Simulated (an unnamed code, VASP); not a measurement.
# Cross-check of Al36NO53 (amorphous Al2O3 at 2.75 g/cm^3) between VASP and the unnamed code, part 3 of 3

Wanted: the spread between two codes on one cell, functional and k mesh. Of the first pair: The structure shown is the start of the unnamed-code relaxation below; VASP solves that cell, so the two are compared at the walk's first step.

VASP 6.6.1 and the unnamed code.

So far. Step 3 (VASP: single point, PBE, start cell, pair 1): The run ends at a pressure of -2.87 GPa, with forces up to 1.5 eV/Å. Step 6 (VASP: single point, PBE, relaxed atoms in a fixed cell …): The run ends at a pressure of -3.03 GPa, with forces up to 0.069 eV/Å.

## (8) the unnamed code: relaxation, PBE

Level of this step: the unnamed code beside VASP: Kohn-Sham DFT, plane waves, PBE (unnamed code).

The two programs are compared at the cell with which this relaxation starts, whose forces are those of its first step.

The structure compared here is the start of the unnamed-code relaxation; VASP solves that cell, so the two are compared at the walk's first step.

Input file input.yaml:

```yaml
crystal:
  lattice:
    - [10.3547, 0.0, 0.0]
    - [0.0, 10.3547, 0.0]
    - [0.0, 0.0, 10.3547]
  atoms:
    - { symbol: Al, position: [0.95838, 0.78869, 0.24048] }
    - { symbol: Al, position: [0.36751, 0.17846, 0.20887] }
    - { symbol: Al, position: [0.60804, 0.10217, 0.32383] }
    - { symbol: Al, position: [0.64779, 0.1495, 0.63023] }
    - { symbol: Al, position: [0.52521, 0.83301, 0.38997] }
    - { symbol: Al, position: [0.23906, 0.15153, 0.79125] }
    - { symbol: Al, position: [0.22774, 0.75101, 0.7222], spin: 0.6 }
    - { symbol: Al, position: [0.34739, 0.37458, 0.98634] }
    - { symbol: Al, position: [0.13037, 0.08036, 0.35644] }
    - { symbol: Al, position: [0.05777, 0.26923, 0.98246] }
    - { symbol: Al, position: [0.66562, 0.8622, 0.12782] }
    - { symbol: Al, position: [0.80586, 0.72133, 0.45264] }
    - { symbol: Al, position: [0.23082, 0.7988, 0.40747] }
    - { symbol: Al, position: [0.60286, 0.53101, 0.36015] }
    - { symbol: Al, position: [0.85717, 0.01715, 0.45929] }
    - { symbol: Al, position: [0.34575, 0.07619, 0.50135] }
    - { symbol: Al, position: [0.31603, 0.53633, 0.52414] }
    - { symbol: Al, position: [0.89453, 0.02223, 0.01645] }
    - { symbol: Al, position: [0.75097, 0.65909, 0.75872] }
    - { symbol: Al, position: [0.46797, 0.94048, 0.69275], spin: 0.6 }
    - { symbol: Al, position: [0.0112, 0.48788, 0.36527] }
    - { symbol: Al, position: [0.43972, 0.62884, 0.81142], spin: 0.6 }
    - { symbol: Al, position: [0.92715, 0.87372, 0.73634] }
    - { symbol: Al, position: [0.87461, 0.66986, 0.0054] }
    - { symbol: Al, position: [0.93043, 0.15283, 0.73664] }
    - { symbol: Al, position: [0.1743, 0.58487, 0.99873] }
    - { symbol: Al, position: [0.16886, 0.98755, 0.07232] }
    - { symbol: Al, position: [0.59692, 0.57629, 0.03453] }
    - { symbol: Al, position: [0.37169, 0.76326, 0.13873] }
    - { symbol: Al, position: [0.41415, 0.35978, 0.68927] }
    - { symbol: Al, position: [0.7911, 0.39006, 0.88215] }
    - { symbol: Al, position: [0.64616, 0.16585, 0.05668] }
    - { symbol: Al, position: [0.88819, 0.23061, 0.23749] }
    - { symbol: Al, position: [0.81608, 0.40085, 0.58467] }
    - { symbol: Al, position: [0.31939, 0.48928, 0.25888] }
    - { symbol: Al, position: [0.12695, 0.30418, 0.56142] }
    - { symbol: O, position: [0.11655, 0.79621, 0.29011] }
    - { symbol: O, position: [0.91661, 0.02112, 0.8496] }
    - { symbol: O, position: [0.48804, 0.13472, 0.10199] }
    - { symbol: O, position: [0.18688, 0.50119, 0.37197] }
    - { symbol: O, position: [0.43948, 0.53074, 0.66763] }
    - { symbol: O, position: [0.46751, 0.93231, 0.51694] }
    - { symbol: O, position: [0.68061, 0.27802, 0.93967] }
    - { symbol: O, position: [0.92144, 0.63476, 0.35812] }
    - { symbol: O, position: [0.38053, 0.78028, 0.31384] }
    - { symbol: O, position: [0.61078, 0.01802, 0.72912] }
    - { symbol: O, position: [0.28844, 0.87579, 0.04947] }
    - { symbol: O, position: [0.00737, 0.92822, 0.10323] }
    - { symbol: O, position: [0.6354, 0.70218, 0.41111] }
    - { symbol: O, position: [0.26077, 0.39452, 0.60785] }
    - { symbol: O, position: [0.79709, 0.24124, 0.65752] }
    - { symbol: O, position: [0.33289, 0.05881, 0.68185] }
    - { symbol: O, position: [0.08999, 0.83669, 0.73152] }
    - { symbol: O, position: [0.20751, 0.20016, 0.4521] }
    - { symbol: O, position: [0.95983, 0.11436, 0.35492] }
    - { symbol: O, position: [0.17027, 0.40521, 0.98905] }
    - { symbol: O, position: [0.21952, 0.96477, 0.44818] }
    - { symbol: O, position: [0.60359, 0.93457, 0.2733] }
    - { symbol: O, position: [0.81319, 0.74837, 0.62183] }
    - { symbol: "N", position: [0.39528, 0.79719, 0.75048], spin: 0.6 }
    - { symbol: O, position: [0.25163, 0.63013, 0.84879] }
    - { symbol: O, position: [0.42988, 0.50985, 0.39375] }
    - { symbol: O, position: [0.94583, 0.17842, 0.08306] }
    - { symbol: O, position: [0.34476, 0.3441, 0.16341] }
    - { symbol: O, position: [0.02914, 0.64102, 0.05594] }
    - { symbol: O, position: [0.24767, 0.6955, 0.55018] }
    - { symbol: O, position: [0.79013, 0.4894, 0.73298] }
    - { symbol: O, position: [0.09834, 0.19893, 0.69699] }
    - { symbol: O, position: [0.4423, 0.14122, 0.36108] }
    - { symbol: O, position: [0.91349, 0.01061, 0.61733] }
    - { symbol: O, position: [0.98492, 0.39953, 0.52389] }
    - { symbol: O, position: [0.85891, 0.8695, 0.37511] }
    - { symbol: O, position: [0.5403, 0.74993, 0.085] }
    - { symbol: O, position: [0.60487, 0.66437, 0.84486] }
    - { symbol: O, position: [0.16529, 0.12464, 0.94754] }
    - { symbol: O, position: [0.96305, 0.37612, 0.25141] }
    - { symbol: O, position: [0.80973, 0.76503, 0.13594] }
    - { symbol: O, position: [0.94056, 0.30209, 0.86215] }
    - { symbol: O, position: [0.77022, 0.53214, 0.98723] }
    - { symbol: O, position: [0.34927, 0.28346, 0.83604] }
    - { symbol: O, position: [0.70068, 0.09172, 0.46832] }
    - { symbol: O, position: [0.72473, 0.00441, 0.04548] }
    - { symbol: O, position: [0.71874, 0.45796, 0.46146] }
    - { symbol: O, position: [0.859, 0.75421, 0.85743] }
    - { symbol: O, position: [0.45815, 0.50135, 0.94805] }
    - { symbol: O, position: [0.2129, 0.09574, 0.20485] }
    - { symbol: O, position: [0.51697, 0.25454, 0.61121] }
    - { symbol: O, position: [0.71675, 0.19493, 0.223] }
    - { symbol: O, position: [0.59115, 0.51573, 0.19364] }
    - { symbol: O, position: [0.2942, 0.60511, 0.12932] }
magnetization:
  spin_polarized: true
kpoints:
  mp_grid: { grid: [1, 1, 1] }
hamiltonian:
  xc: pbe
scf:
  occupations: { method: fermi_dirac, width: 0.025 }
  lower_state_search: "off"
output:
  forces: true
  eigenvalues: true
relax:
  f_tol: 0.05
  max_steps: 90
```

Command:

```bash
> dft run input.yaml --threads 4 --pin off --max-ram 8192MiB --backend cpu --events-out ev --progress --plain --runs-dir out
```

Numbers of over 12 decimals in the logs are rounded to 6 here.

The program printed:

```text
[...]
Crystal: 90 atoms, lattice volume = 1110.229 Å³
Basis set: ecut = 420 eV, 21823 PW (Γ), exchange–correlation on 144×144×144 points (8 copies of the dense FFT grid, shifted against one another)
Bands: 307, of which v1, the nominal top of the filled ones, is band 216 counted from 1 (215 counted from 0)
Symmetry: 1 space group operations
[...]
k-points: 1
[...]
Starting moments: Σ|m| = 2.4 μB on 4 of 90 sites
[...]
- { symbol: O, position: [0.187969, 0.501104, 0.372059] }
    - { symbol: O, position: [0.438568, 0.529951, 0.668702] }
    - { symbol: O, position: [0.468095, 0.933663, 0.517623] }
    - { symbol: O, position: [0.680169, 0.278167, 0.938793] }
    - { symbol: O, position: [0.923451, 0.634958, 0.357423] }
[...]
- { symbol: N, position: [0.395503, 0.797570, 0.750125] }
[...]
- { symbol: O, position: [0.522269, 0.260266, 0.611434] }
    - { symbol: O, position: [0.717354, 0.196136, 0.222096] }
    - { symbol: O, position: [0.591264, 0.516036, 0.192854] }
    - { symbol: O, position: [0.293277, 0.605438, 0.131555] }
```

It took 79 s on 4 threads of AMD EPYC 9B14 (Zen 4), shared host; peak memory 2.1 GiB.

## (9) VASP: single point, PBE, start cell, pair 3

The same cell, functional, mesh and smearing now go to VASP, with its own data sets.

Input file INCAR:

```
SYSTEM = Al36NO53
PREC = Accurate
ENCUT = 520
EDIFF = 1E-06
NELM = 200
ISMEAR = -1
SIGMA = 0.025
LREAL = Auto
ALGO = Normal
GGA = PE
NBANDS = 280
ISPIN = 2
MAGMOM = -0 0 -0 -0 -0 -0 -0 -0 -0 0 0 0 -0 -0 0 0 -0 -0 0 -0 -0 -0 -0 -0 -0 -0 0 -0 0 0 -0 -0 -0 0 0 0 0 0 0 0 0.01 0.02 0 0 -0 0 0.01 0 0 0 -0 0 0 0 0 0 -0 0 0 0.03 -0 0 0 0 0.03 0 -0 0 0 0 0 0 0 -0 0 -0 0 -0 -0 0 0 -0 -0 -0 0 0 -0 0 -0 0.56
LORBIT = 11
LWAVE = .FALSE.
LCHARG = .FALSE.
ISIF = 2
LASPH = .TRUE.
GGA_COMPAT = .FALSE.
NCORE = 2
```

Input file POSCAR:

```
Al36NO53
1.0
   10.3547000000      0.0000000000      0.0000000000
    0.0000000000     10.3547000000      0.0000000000
    0.0000000000      0.0000000000     10.3547000000
Al O N
36 53 1
Direct
    0.9583763895      0.7886853313      0.2404801684
    0.3675142689      0.1784600230      0.2088713338
    0.6080427246      0.1021661661      0.3238336214
    0.6477927897      0.1494973297      0.6302258878
    0.5252107739      0.8330130279      0.3899678407
    0.2390605232      0.1515253943      0.7912542131
    0.2277419916      0.7510116179      0.7222034438
    0.3473881426      0.3745835225      0.9863443654
    0.1303659208      0.0803596434      0.3564371735
    0.0577708673      0.2692303978      0.9824620704
    0.6656204429      0.8621978425      0.1278163539
    0.8058562778      0.7213342733      0.4526446927
    0.2308227182      0.7987966817      0.4074671405
    0.6028566738      0.5310052440      0.3601456343
    0.8571663110      0.0171516316      0.4592890185
    0.3457463760      0.0761876249      0.5013472143
    0.3160304017      0.5363264991      0.5241387969
    0.8945309859      0.0222314505      0.0164466378
    0.7509729881      0.6590920065      0.7587182632
    0.4679710663      0.9404811342      0.6927482206
    0.0112026423      0.4878847287      0.3652737404
    0.4397230243      0.6288352149      0.8114189692
    0.9271538528      0.8737191807      0.7363419510
    0.8746076661      0.6698600635      0.0053985147
    0.9304277285      0.1528291500      0.7366413320
    0.1742976619      0.5848745014      0.9987348740
    0.1688605174      0.9875515466      0.0723246448
    0.5969173419      0.5762890282      0.0345253846
    0.3716862874      0.7632572648      0.1387292727
    0.4141500961      0.3597786512      0.6892715385
    0.7910996939      0.3900644152      0.8821501347
    0.6461606807      0.1658473930      0.0566795755
    0.8881860411      0.2306102543      0.2374863589
    0.8160835176      0.4008517871      0.5846716950
    0.3193911943      0.4892754015      0.2588776111
    0.1269471834      0.3041807102      0.5614165548
    0.1165461095      0.7962084850      0.2901098052
    0.9166079172      0.0211208437      0.8496045274
    0.4880392479      0.1347214308      0.1019923320
    0.1868813196      0.5011926951      0.3719663534
    0.4394815881      0.5307444928      0.6676291925
    0.4675075087      0.9323109313      0.5169439964
    0.6806088057      0.2780186775      0.9396699084
    0.9214366423      0.6347552319      0.3581175698
    0.3805325118      0.7802833496      0.3138381604
    0.6107757830      0.0180208021      0.7291181782
    0.2884390663      0.8757858750      0.0494654601
    0.0073686345      0.9282161724      0.1032284856
    0.6354022811      0.7021835495      0.4111079993
    0.2607704714      0.3945164998      0.6078495756
    0.7970873130      0.2412431070      0.6575178421
    0.3328923098      0.0588138720      0.6818546167
    0.0899881213      0.8366925164      0.7315228833
    0.2075096333      0.2001603137      0.4521038755
    0.9598346645      0.1143635257      0.3549209538
    0.1702705052      0.4052072972      0.9890484514
    0.2195235014      0.9647696215      0.4481829507
    0.6035906400      0.9345707746      0.2732961843
    0.8131862826      0.7483654765      0.6218335635
    0.2516345235      0.6301293133      0.8487933016
    0.4298820825      0.5098457705      0.3937535612
    0.9458313616      0.1784213932      0.0830637295
    0.3447613161      0.3441046095      0.1634137155
    0.0291365274      0.6410229171      0.0559359518
    0.2476653114      0.6955005939      0.5501752827
    0.7901339488      0.4894009484      0.7329811583
    0.0983418158      0.1989338175      0.6969878413
    0.4423015635      0.1412208949      0.3610824070
    0.9134885608      0.0106135378      0.6173331917
    0.9849247202      0.3995287164      0.5238877032
    0.8589143094      0.8694988749      0.3751146822
    0.5402957111      0.7499299835      0.0850048770
    0.6048654234      0.6643746318      0.8448627193
    0.1652872609      0.1246390528      0.9475407303
    0.9630505954      0.3761190570      0.2514124021
    0.8097289154      0.7650342357      0.1359382696
    0.9405583938      0.3020947010      0.8621495553
    0.7702202864      0.5321448231      0.9872328508
    0.3492713454      0.2834558220      0.8360358098
    0.7006769873      0.0917168049      0.4683187345
    0.7247336958      0.0044134548      0.0454769332
    0.7187364192      0.4579562904      0.4614619448
    0.8590012265      0.7542082339      0.8574270621
    0.4581494394      0.5013472143      0.9480525752
    0.2128984905      0.0957439617      0.2048538345
    0.5169729688      0.2545414160      0.6112103682
    0.7167469845      0.1949259756      0.2230001835
    0.5911518441      0.5157271577      0.1936415348
    0.2942045641      0.6051068597      0.1293229162
    0.3952794383      0.7971935450      0.7504804581
```

Input file KPOINTS:

```
Automatic mesh
0
Gamma
1 1 1
0 0 0
```

The projector-augmented-wave data sets are Al, O and N (PBE family, release 64).

Command:

```bash
> mpirun -np 8 vasp_gam
```

The program printed:

```text
[... set-up lines as in an earlier step ...]
 entering main loop
       N       E                     dE             d eps       ncg     rms          rms(c)
DAV:   1     0.361685049553E+04    0.36169E+04   -0.24734E+05  1136   0.149E+03
DAV:   2    -0.420628299553E+03   -0.40375E+04   -0.38859E+04  1384   0.352E+02
DAV:   3    -0.752013668254E+03   -0.33139E+03   -0.32885E+03  1320   0.107E+02
DAV:   4    -0.758238286710E+03   -0.62246E+01   -0.62028E+01  1328   0.162E+01
[...]
DAV:  16    -0.659358546910E+03   -0.44036E-04   -0.70771E-05  1184   0.221E-02    0.119E-02
DAV:  17    -0.659358551218E+03   -0.43073E-05   -0.14823E-05  1312   0.119E-02    0.694E-03
DAV:  18    -0.659358551743E+03   -0.52508E-06   -0.83267E-06  1232   0.777E-03
   1 F= -.65935855E+03 E0= -.65935855E+03  d E =-.269551E-07  mag=     1.0000
```

Hardware: 8 MPI ranks of Intel Xeon Platinum 8488C (Sapphire Rapids), shared host.

From OUTCAR (step 9):

```text
  Total      -21.1259923    -17.5300459    -19.8178994      1.6432478      7.6101263      8.9421466
  in kB      -30.4870314    -25.2977020    -28.5993155      2.3713796     10.9822136     12.9044591
  external PRESSURE =     -28.1280163 kB  Pullay stress =       0.0000000 kB

  FREE ENERGIE OF THE ION-ELECTRON SYSTEM (eV)
  ---------------------------------------------------
  free  energy   TOTEN  =      -659.3585517427 eV

  energy  without entropy=     -659.3585517158  energy(sigma->0) =     -659.35855173

 magnetization (x)
# of ion       s       p       d       tot
------------------------------------------
    1       -0.000  -0.000   0.000  -0.000
    2        0.000   0.000   0.000   0.000
    3        0.000  -0.000   0.000  -0.000
    4       -0.000   0.000   0.000  -0.000
    5       -0.000  -0.000   0.000  -0.000
    6       -0.000  -0.000   0.000  -0.000
    7       -0.003  -0.003   0.000  -0.006
    8       -0.000  -0.000   0.000  -0.000
    9       -0.000  -0.000   0.000  -0.000
   10        0.000   0.000   0.000   0.000
   11        0.000   0.000   0.000   0.000
   12        0.000  -0.000   0.000  -0.000
   13       -0.000  -0.000   0.000  -0.000
[...]
--------------------------------------------------
tot          0.012   0.647   0.000   0.659

[... 1 part as in an earlier step ...]

[... 2 further parts left out ...]
[key lines of the parts left out:]
E-fermi :   3.3347
```

The run ends at a pressure of -2.81 GPa, with forces up to 1.7 eV/Å.

## (10) Comparison

Forces on 9 of the 90 atoms, those with the largest forces and the largest differences (eV/Å; atoms numbered as in POSCAR):

```csv
atom,"unnamed code x, y, z","VASP x, y, z"
Al4,"0.005, -0.011, 0.051","0.031, 0.005, 0.028"
Al7,"-1.139, -0.145, -0.144","-1.108, -0.155, -0.152"
Al13,"0.008, 0.080, -0.040","0.032, 0.074, -0.017"
Al20,"0.736, 1.574, -0.292","0.698, 1.552, -0.291"
Al22,"0.293, -0.628, 0.151","0.279, -0.615, 0.150"
O52,"-0.065, 0.283, -0.094","-0.050, 0.284, -0.092"
O60,"-0.263, -0.177, 0.346","-0.263, -0.176, 0.354"
O73,"0.281, -0.184, 0.141","0.289, -0.192, 0.150"
N90,"0.134, -0.565, 0.129","0.137, -0.566, 0.132"
```

The forces differ by 9.4 meV/Å r.m.s., which is 6.3 % of the r.m.s. force of 0.148 eV/Å (both taken over all components). Moments aren't recorded for both runs of this pair, so they may hold unlike magnetic states.

## (11) Outcome

- r.m.s. force difference (single point, PBE, start cell, pair 1): 9.0 meV/Å
- difference in gap on the k mesh (single point, PBE, relaxed atoms in a fixed cell, pair 2): -0.014 eV
- r.m.s. force difference (single point, PBE, relaxed atoms in a fixed cell, pair 2): 9.2 meV/Å
- r.m.s. force difference (single point, PBE, start cell, pair 3): 9.4 meV/Å

In words: The r.m.s. force difference is 9.4 meV/Å (single point, PBE, start cell, pair 3), within the 12 meV/Å picked in this series as the mark of a large difference. 1 further pair of this series is not shown here. How closely two codes agree says nothing of how well the functional describes the real material.

[Lines on the potential files, build, host, timing and source positions are cut from VASP's logs without a mark.]

[Logs are printed without paths, hosts, clocks, repeated set-up lines and the standing remarks that a program may print on its own settings, such as how far it seeks lower states.]

[Hosts, paths, dates, database ids (printed as entryN), source tags and the programs' standing remarks are cut or masked in the printed files.]

[VASP runs that did not converge can be left out without a line of their own.]
